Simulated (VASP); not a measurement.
Here is the system:

```xyz
3
Lattice="0.0000 2.5101 2.5101 2.5101 0.0000 2.5101 2.5101 2.5101 0.0000" Properties=species:S:1:pos:R:3 pbc="T T T"
Hf     0.0000     0.0000     0.0000
O      3.7651     3.7651     3.7651
O      1.2550     1.2550     1.2550
```

Method: PBEsol GGA, VASP's PBE PAW potentials (set 64) (plane waves; VASP). Settings: 650 eV cut-off, 7×7×7 Γ-centred mesh, Gaussian smearing of 0.050 eV, potentials Hf_pv O.

Question: Give the elastic stiffness tensor with the ions relaxed (GPa, in the frame of the cell).

Answer: 
|  | xx | yy | zz | yz | xz | xy |
|---|---|---|---|---|---|---|
| xx | 596 | 109 | 109 | 0.0 | 0.0 | 0.0 |
| yy | 109 | 596 | 109 | 0.0 | 0.0 | 0.0 |
| zz | 109 | 109 | 596 | 0.0 | 0.0 | 0.0 |
| yz | 0.0 | 0.0 | 0.0 | 73.5 | 0.0 | 0.0 |
| xz | 0.0 | 0.0 | 0.0 | 0.0 | 73.5 | 0.0 |
| xy | 0.0 | 0.0 | 0.0 | 0.0 | 0.0 | 73.5 |

Question: Predict the Hill bulk modulus, Hill shear modulus, Young's modulus, Poisson's ratio.

Answer: 
```yaml
hill_bulk_modulus: 272 GPa
hill_shear_modulus: 122 GPa
Young's modulus: 318 GPa
Poisson's ratio: 0.305
```

The structure comes from a computed database's HfO2 entry (Fm-3m); this is the cubic fluorite phase, which is stable only at high temperature (the ground state is monoclinic). It was relaxed first, and the static three-atom cell holds it cubic: it has no room for the oxygen shifts that lead to the tetragonal phase.
